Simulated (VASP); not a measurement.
# 1T-TiS2 monolayer and its bilayer

Aim: relax 1T-TiS2 monolayer, place its levels against the vacuum, then find how two sheets stack and bind.

Method: PBE with D3(BJ), no spin polarisation; plane waves and PAW (Ti, S), in VASP 6.6.1.

Most raw output is cut from this account.

### 1. The structure

The cell holds 3 atoms: 1 Ti and 2 S. Its edges and angles: a = 3.410 Å, b = 3.410 Å, c = 22.000 Å, α = 90.0°, β = 90.0°, γ = 120.0°. Vacuum lies along c.

Structure file:

```xyz
3
Lattice="3.4100 0.0000 0.0000 -1.7050 2.9531 0.0000 0.0000 0.0000 22.0000" Properties=species:S:1:pos:R:3
Ti    0.0000    0.0000   11.0000
S     0.0000    1.9688    9.5000
S     1.7050    0.9844   12.5000
```

### 2. Relaxing the monolayer

The sheet's cell relaxes in its plane with the atoms, while the vacuum is kept.

INCAR

```
SYSTEM = TiS2
PREC = Normal
ENCUT = 350
EDIFF = 1E-06
NELM = 120
ISMEAR = 0
SIGMA = 0.03
LREAL = .FALSE.
ALGO = Normal
GGA = PE
IVDW = 12
NBANDS = 14
LASPH = .TRUE.
LORBIT = 11
LWAVE = .FALSE.
LCHARG = .FALSE.
KPAR = 4
IBRION = 2
NSW = 50
ISIF = 3
EDIFFG = -0.015
POTIM = 0.4
IDIPOL = 3
LDIPOL = .TRUE.
DIPOL = 0.5 0.5 0.5
LATTICE_CONSTRAINTS = .TRUE. .TRUE. .FALSE.
```

POSCAR

```
TiS2
1.0
    3.4100000000      0.0000000000      0.0000000000
   -1.7050000000      2.9531466269      0.0000000000
    0.0000000000      0.0000000000     22.0000000000
Ti S
1 2
Direct
    0.0000000000      0.0000000000      0.5000000000
    0.3333333333      0.6666666667      0.4318181818
    0.6666666667      0.3333333333      0.5681818182
```

KPOINTS

```
Automatic mesh
0
Gamma
12 12 1
0 0 0
```

The projector-augmented-wave data sets are Ti and S (PBE family, release 64).

Run with:

```bash
$ mpirun -np 4 vasp_std
```

The job ended after 21 s (4 MPI ranks of Intel Xeon 6975P-C (Granite Rapids), shared host; peak memory 0.82 GiB; 80 s of CPU time).

This run has no spin polarisation, although Ti can carry a moment. The data set Ti keeps the semicore shell frozen, which is cheaper and a little less accurate. The run keeps the 12 symmetry operations of its start, so it cannot find a distortion of lower symmetry.

The steps of the relaxation:

```
step  energy less that of the first step (eV)  largest force (eV/Å)  pressure (GPa)  volume (Å³)
   1                                   0.0000                0.9999           -1.81       221.55
   2                                  -0.0890                0.0747            0.34       208.94
   3                                  -0.0920                0.2253           -0.02       210.73
   4                                  -0.0971                0.1482            0.00       211.97
   5                                  -0.1014                0.0062            0.02       214.49
   6                                  -0.1014                0.0113            0.03       214.60
   7                                  -0.1014                0.0188            0.04       214.72
   8                                  -0.1014                0.0093           -0.04       215.10
   9                                  -0.1014                0.0100            0.00       214.86
```

```
cell as run  before  after  change
      a (Å)   3.410  3.358  -1.5 %
      b (Å)   3.410  3.358  -1.5 %
```

The atoms that moved most (Å, along periodic axes as changes of fractional coordinates times the final cell, across vacuum about the mean position):

```
atom     dx     dy      dz  length
  S2  0.000  0.000   0.064   0.064
  S3  0.000  0.000  -0.064   0.064
```

Final coordinates:

```
Ti S
1.0
     3.35817    0.00000    0.00000
    -1.67909    2.90826    0.00000
     0.00000    0.00000   22.00000
Ti S
1 2
Cartesian
  0.0000 0.0000 11.0000
  0.0000 1.9388 9.5637
  1.6791 0.9694 12.4363
```

Numbers from this step:

```
electronic cycles       : 83
electrons               : 16
free energy (TOTEN)     : -20.60 eV
energy at zero smearing : -20.60 eV
Fermi energy            : -3.194 eV
metallic                : yes
dipole moment           : 0, 0, 0 e·Å
```

The run ended after 9 ionic steps, 0.101 eV below its first step, once forces and stress met EDIFFG = -0.015.

### 3. A second relaxation

The plane waves were chosen for the start cell, so the relaxation is repeated from its end.

INCAR, as its differences from that of step 2:

```diff
@@ -18,3 +18,3 @@
 IBRION = 2
-NSW = 50
+NSW = 30
 ISIF = 3
```

POSCAR

```
TiS2
1.0
    3.3581736348      0.0000000000      0.0000000000
   -1.6790868174      2.9082636780      0.0000000000
    0.0000000000      0.0000000000     22.0000000000
Ti S
1 2
Direct
    0.0000000000      0.0000000000      0.5000000000
    0.3333333333      0.6666666667      0.4347139655
    0.6666666667      0.3333333333      0.5652860345
```

KPOINTS is that of step 2.

Run with:

```bash
$ mpirun -np 4 vasp_std
```

Wall time 6 s (4 MPI ranks); peak memory 0.75 GiB; 21 s of CPU time.

Little changed from the start: no atom moved by 0.005 Å and no cell edge by 0.1 %.

This step gave:

- electronic cycles: 24
- energy at zero smearing: -20.59 eV
- Fermi energy: -3.195 eV

The start already met the threshold, so nothing moved.

### 4. Potential and states of the slab

A static run writes the electrostatic potential without exchange and correlation (LVHAR), which is flat in the vacuum and gives the level to count from. The dipole correction cancels the field that unlike faces would set up across the vacuum.

INCAR

```
SYSTEM = TiS2
PREC = Normal
ENCUT = 350
EDIFF = 1E-06
NELM = 120
ISMEAR = 0
SIGMA = 0.03
LREAL = .FALSE.
ALGO = Fast
GGA = PE
IVDW = 12
NBANDS = 14
LASPH = .TRUE.
LORBIT = 11
LWAVE = .FALSE.
LCHARG = .TRUE.
IDIPOL = 3
LDIPOL = .TRUE.
DIPOL = 0.5 0.5 0.5
LVHAR = .TRUE.
LVACPOTAV = .TRUE.
NEDOS = 1500
LELF = .TRUE.
```

POSCAR is that of step 3.

KPOINTS is that of step 3.

KPOINTS_OPT

```
Line mode
14
Line-mode
Reciprocal
  0.00000000   0.00000000   0.00000000 GAMMA
  0.50000000   0.00000000   0.00000000 M

  0.50000000   0.00000000   0.00000000 M
  0.33333333   0.33333333   0.00000000 K

  0.33333333   0.33333333   0.00000000 K
  0.00000000   0.00000000   0.00000000 GAMMA
```

Run with:

```bash
$ mpirun -np 4 vasp_std
```

Elapsed: 8.8 s, on 4 MPI ranks; peak memory 0.63 GiB; 33 s of CPU time.

Numbers from this step:

```
electronic cycles                          : 26
Fermi energy                               : -3.194 eV
vacuum levels                              : 2.542, 2.542 eV
work functions of the upper and lower face : 5.736, 5.736 eV
```

Electronic bands along the path, in eV, zero at the Fermi level; # counts the bands kept:

```
          point     #3     #4     #5     #6     #7    #8    #9   #10
              Γ  -2.67  -1.49   0.18   0.18   0.47  0.47  1.02  3.66
0.46 of the way  -2.66  -2.54  -1.05  -1.05   0.40  1.51  1.69  2.90
              M  -2.93  -2.69  -1.96  -1.27  -0.01  1.55  1.98  3.64
0.54 of the way  -3.03  -2.83  -2.43  -2.08   0.81  1.63  1.80  3.07
              K  -4.06  -2.71  -2.46  -2.46   1.25  1.63  1.63  3.27
0.46 of the way  -3.34  -2.48  -2.18  -1.21   0.81  1.33  1.89  2.80
              Γ  -2.67  -1.49   0.18   0.18   0.47  0.47  1.02  3.66
```

Of the projections kept (Ti, S), the largest for each band there; the rest of the weight can lie on other orbitals:

```
point       #3       #4      #5      #6       #7       #8       #9      #10
    Γ  Ti 0.62   S 0.92  S 0.92  S 0.92  Ti 0.99  Ti 0.99  Ti 0.90  Ti 0.58
    M   S 0.51  Ti 0.55  S 0.80  S 0.79  Ti 0.88  Ti 1.00  Ti 0.96  Ti 0.69
    K   S 0.59   S 0.72  S 0.61  S 0.61  Ti 0.97  Ti 0.89  Ti 0.89  Ti 0.83
    Γ  Ti 0.62   S 0.92  S 0.92  S 0.92  Ti 0.99  Ti 0.99  Ti 0.90  Ti 0.58
```

Zero at the Fermi level. Planar average of the electrostatic potential against height:

height (Å), planar average of the electrostatic potential (eV) and a bar from the least value:
```
      0.0        5.7 ##############################
      0.5        5.7 ##############################
      1.0        5.7 ##############################
      1.5        5.7 ##############################
      2.0        5.7 ##############################
      2.5        5.7 ##############################
      3.0        5.7 ##############################
      3.5        5.7 ##############################
      4.0        5.7 ##############################
      4.5        5.7 ##############################
      5.0        5.7 ##############################
      5.5        5.7 ##############################
      6.0        5.7 ##############################
      6.5        5.7 ##############################
      7.0        5.7 ##############################
      7.5        5.7 ##############################
      8.0        5.4 #############################
      8.5        4.1 ###########################
      9.0       -2.5 ################
      9.5      -12.0 
     10.0       -8.5 ######
     10.5       -3.4 ###############
     11.0       -4.0 ##############
     11.5       -3.4 ###############
     12.0       -8.5 ######
     12.5      -12.0 
     13.0       -2.5 ################
     13.5        4.1 ###########################
     14.0        5.4 #############################
     14.5        5.7 ##############################
     15.0        5.7 ##############################
     15.5        5.7 ##############################
     16.0        5.7 ##############################
     16.5        5.7 ##############################
     17.0        5.7 ##############################
     17.5        5.7 ##############################
     18.0        5.7 ##############################
     18.5        5.7 ##############################
     19.0        5.7 ##############################
     19.5        5.7 ##############################
     20.0        5.7 ##############################
     20.5        5.7 ##############################
     21.0        5.7 ##############################
     21.5        5.7 ##############################
```

Density of states in the PAW spheres, an atom over height of the layer and energy from the Fermi level.

Values in states/eV, 22 rows by 3 columns, each cell a mean:
```
0.10 1.27 0.10
0.04 0.38 0.04
0.08 0.12 0.08
0.21 0.20 0.21
0.62 0.46 0.62
0.60 0.52 0.60
0.54 0.44 0.54
0.62 0.97 0.62
1.08 2.06 1.08
0.50 0.79 0.50
0.31 0.50 0.31
0.57 0.80 0.57
0.66 0.94 0.66
0.28 0.44 0.28
0.14 0.23 0.14
0.01 0.02 0.01
0.00 0.00 0.00
0.00 0.00 0.00
0.00 0.00 0.00
0.00 0.00 0.00
0.00 0.00 0.00
0.00 0.00 0.00
```
Columns: height of the layer (Å) from 9.6 to 12.4; rows upwards: energy from the Fermi level (eV) from -7.9 to 0.5.

Valence density in the ca plane at fractional y = 0.000, with atoms of Ti within 0.2 Å of it. It is the smooth field of the valence electrons, not physical close to the nuclei.

Values in units of 1e-1 e/Å³, 5 rows by 16 columns, each cell a mean:
```
0.0 0.0 0.0 0.0 0.0 0.0 0.4 1.4 4.9 3.9 1.2 0.2 0.0 0.0 0.0 0.0
0.0 0.0 0.0 0.0 0.0 0.1 1.0 3.3 2.3 2.6 3.0 0.6 0.0 0.0 0.0 0.0
0.0 0.0 0.0 0.0 0.0 0.1 1.4 4.5 2.3 2.9 4.2 0.8 0.0 0.0 0.0 0.0
0.0 0.0 0.0 0.0 0.0 0.1 0.7 2.6 2.6 2.7 2.4 0.5 0.0 0.0 0.0 0.0
0.0 0.0 0.0 0.0 0.0 0.0 0.3 1.1 5.9 4.4 1.0 0.2 0.0 0.0 0.0 0.0
```
Columns run along c (16.0 Å, from fractional 0.10 to 0.83 of the cell), rows up along a (3.4 Å). Atoms in or near the plane, at fractional coordinates: Ti at (0.50, 0.00).

ELF in the ca plane at fractional y = 0.000, with atoms of Ti within 0.2 Å of it. It is the smooth field of the valence electrons, not physical close to the nuclei.

Ten even steps from '0' (0.00) to '9' (0.80), each cell a mean:
```
00000000000000000001110000011100000000000000
00000000000000000124543100345431000000000000
00000000000000002468886212688864200000000000
00000000000000013689998424899997420200000000
00000000000003024799998535899997420000000000
00000000000000012579997313799985310000000000
00000000000000001246764101467642100000000000
00000000000000000012321000123210000000000000
00000000000000000000100000001000000000000000
```
Columns run along c (16.0 Å, from fractional 0.10 to 0.83 of the cell), rows up along a (3.4 Å). Atoms in or near the plane, at fractional coordinates: Ti at (0.50, 0.00).

The map of layer states is cut here 0.5 eV above the Fermi level, so it leaves out the states above that.

The vacuum level lies 5.74 eV above the Fermi level at the upper face; both faces agree, as the slab has next to no dipole.

The program found no field-free point at its default tolerance, but its printed level agrees with the flat part of the planar average.

On this mesh the fine structure of the density of states is sampling noise, and high empty states may be cut by the number of bands.

### 5. The slab in a field, field -0.1

A field across the slab, with the atoms held, gives the electronic response: the dipole changes linearly with the field, and the energy has a linear term from the slab's own dipole and a quadratic one from its polarisability.

INCAR, as its differences from that of step 4:

```diff
@@ -15,3 +15,4 @@
 LWAVE = .FALSE.
-LCHARG = .TRUE.
+LCHARG = .FALSE.
+KPAR = 4
 IDIPOL = 3
@@ -19,5 +20,2 @@
 DIPOL = 0.5 0.5 0.5
-LVHAR = .TRUE.
-LVACPOTAV = .TRUE.
-NEDOS = 1500
-LELF = .TRUE.
+EFIELD = -0.1
```

POSCAR is that of step 4.

KPOINTS is that of step 4.

Run with:

```bash
$ mpirun -np 4 vasp_std
```

It took 6.2 s on 4 MPI ranks; peak memory 0.72 GiB.

This step gave:

```
electronic cycles       : 24
energy at zero smearing : -20.60 eV
Fermi energy            : -3.195 eV
dipole moment           : 0, 0, -0.02623 e·Å
```

VASP counts the dipole in electrons times Å, so a positive number points the physical dipole along −c. A positive EFIELD is likewise a physical field along −c.

Energy at zero smearing: -20.59631 eV.

### 6. The slab in a field, field 0.1

INCAR, as its differences from that of step 5:

```diff
@@ -20,2 +20,2 @@
 DIPOL = 0.5 0.5 0.5
-EFIELD = -0.1
+EFIELD = 0.1
```

POSCAR is that of step 5.

KPOINTS is that of step 5.

Run with:

```bash
$ mpirun -np 4 vasp_std
```

Elapsed: 5.4 s, on 4 MPI ranks; peak memory 0.71 GiB; 20 s of CPU time.

This step gave:

| Property | Result |
| --- | --- |
| dipole moment | 0, 0, 0.02623 e·Å |

Energy at zero smearing: -20.59631 eV.

### 7. A rigid stacking

System of this step: bilayer of 1T-TiS2 monolayer. The cell holds 6 atoms: 2 Ti and 4 S. Its edges and angles: a = 3.358 Å, b = 3.358 Å, c = 25.845 Å, α = 90.0°, β = 90.0°, γ = 120.0°. upper sheet same orientation, shifted by (0.00, 0.00). Vacuum lies along c.

Two rigid sheets are set at a typed distance in several high-symmetry stackings, to find where to start. The upper sheet is shifted or turned in the plane and never flipped over.

INCAR, as its differences from that of step 6:

```diff
@@ -3,3 +3,3 @@
 ENCUT = 350
-EDIFF = 1E-06
+EDIFF = 1E-05
 NELM = 120
@@ -11,3 +11,3 @@
 IVDW = 12
-NBANDS = 14
+NBANDS = 22
 LASPH = .TRUE.
@@ -20,2 +20 @@
 DIPOL = 0.5 0.5 0.5
-EFIELD = 0.1
```

POSCAR

```
TiS2
1.0
    3.3581736348      0.0000000000      0.0000000000
   -1.6790868174      2.9082636780      0.0000000000
    0.0000000000      0.0000000000     25.8451710360
Ti S
2 4
Direct
    0.0000000000      0.0000000000      0.3844545200
    0.0000000000      0.0000000000      0.6155454800
    0.3333333300      0.6666666700      0.3288815500
    0.6666666700      0.3333333300      0.4400274800
    0.3333333300      0.6666666700      0.5599725200
    0.6666666700      0.3333333300      0.6711184500
```

KPOINTS is that of step 6.

Run with:

```bash
$ mpirun -np 4 vasp_std
```

Run time: 6.8 s. Hardware: 4 MPI ranks; peak memory 0.79 GiB; 25 s of CPU time.

This step gave:

```
electronic cycles       : 17
electrons               : 32
free energy (TOTEN)     : -41.47 eV
energy at zero smearing : -41.47 eV
Fermi energy            : -1.470 eV
dipole moment           : 0, 0, 0 e·Å
```

Force by atom:

```
atom  x (eV/Å)  y (eV/Å)  z (eV/Å)    size
 Ti1    0.0000    0.0000    0.0923  0.0923
 Ti2    0.0000    0.0000   -0.0923  0.0923
  S3    0.0000    0.0000   -0.0126  0.0126
  S4    0.0000    0.0000    0.0546  0.0546
  S5    0.0000    0.0000   -0.0546  0.0546
  S6    0.0000    0.0000    0.0126  0.0126
```

Energy at zero smearing: -41.47099 eV.

### 8. A rigid stacking

INCAR is that of step 7.

POSCAR

```
TiS2
1.0
    3.3581736348      0.0000000000      0.0000000000
   -1.6790868174      2.9082636780      0.0000000000
    0.0000000000      0.0000000000     25.8451710360
Ti S
2 4
Direct
    0.0000000000      0.0000000000      0.3844545200
    0.3333333300      0.6666666700      0.6155454800
    0.3333333300      0.6666666700      0.3288815500
    0.6666666700      0.3333333300      0.4400274800
    0.6666666700      0.3333333300      0.5599725200
    0.0000000000      1.0000000000      0.6711184500
```

KPOINTS is that of step 7.

Run with:

```bash
$ mpirun -np 4 vasp_std
```

Elapsed: 8.2 s, on 4 MPI ranks; peak memory 0.82 GiB; 30 s of CPU time.

Energy at zero smearing: -41.39452 eV.

### 9. A rigid stacking

INCAR is that of step 8.

POSCAR

```
TiS2
1.0
    3.3581736348      0.0000000000      0.0000000000
   -1.6790868174      2.9082636780      0.0000000000
    0.0000000000      0.0000000000     25.8451710360
Ti S
2 4
Direct
    0.0000000000      0.0000000000      0.3844545200
    0.6666666700      0.3333333300      0.6155454800
    0.3333333300      0.6666666700      0.3288815500
    0.6666666700      0.3333333300      0.4400274800
    1.0000000000      0.0000000000      0.5599725200
    0.3333333300      0.6666666700      0.6711184500
```

KPOINTS is that of step 8.

Run with:

```bash
$ mpirun -np 4 vasp_std
```

It took 7.6 s on 4 MPI ranks; peak memory 0.82 GiB.

Energy at zero smearing: -41.44808 eV.

### 10. A rigid stacking

INCAR is that of step 9.

POSCAR

```
TiS2
1.0
    3.3581736348      0.0000000000      0.0000000000
   -1.6790868174      2.9082636780      0.0000000000
    0.0000000000      0.0000000000     25.8451710360
Ti S
2 4
Direct
    0.0000000000      0.0000000000      0.3844545200
    0.0000000000      0.0000000000      0.6155454800
    0.3333333300      0.6666666700      0.3288815500
    0.6666666700      0.3333333300      0.4400274800
    0.6666666700      0.3333333300      0.5599725200
    0.3333333300      0.6666666700      0.6711184500
```

KPOINTS is that of step 9.

Run with:

```bash
$ mpirun -np 4 vasp_std
```

The job ended after 9.4 s (4 MPI ranks; peak memory 0.82 GiB).

Energy at zero smearing: -41.39750 eV.

### 11. A rigid stacking

INCAR is that of step 10.

POSCAR

```
TiS2
1.0
    3.3581736348      0.0000000000      0.0000000000
   -1.6790868174      2.9082636780      0.0000000000
    0.0000000000      0.0000000000     25.8451710360
Ti S
2 4
Direct
    0.0000000000      0.0000000000      0.3844545200
    0.3333333300      0.6666666700      0.6155454800
    0.3333333300      0.6666666700      0.3288815500
    0.6666666700      0.3333333300      0.4400274800
    0.0000000000      1.0000000000      0.5599725200
    0.6666666700      0.3333333300      0.6711184500
```

KPOINTS is that of step 10.

Run with:

```bash
$ mpirun -np 4 vasp_std
```

Elapsed: 9.4 s, on 4 MPI ranks; peak memory 0.81 GiB; 35 s of CPU time.

Energy at zero smearing: -41.45652 eV.

(Continued in part 2 of 2.)

[Lines on the potential files, build, host, timing and source positions are cut from VASP's logs without a mark.]

[Logs are printed without paths, hosts, clocks, repeated set-up lines and the standing remarks that a program may print on its own settings, such as how far it seeks lower states.]

[Hosts, paths, dates, database ids (printed as entryN), source tags and the programs' standing remarks are cut or masked in the printed files.]

[Runs that stopped without an error message from VASP are left out.]

[In band tables of VASP the shares of atoms and orbitals are scaled to a sum of 1 inside the atoms' spheres.]
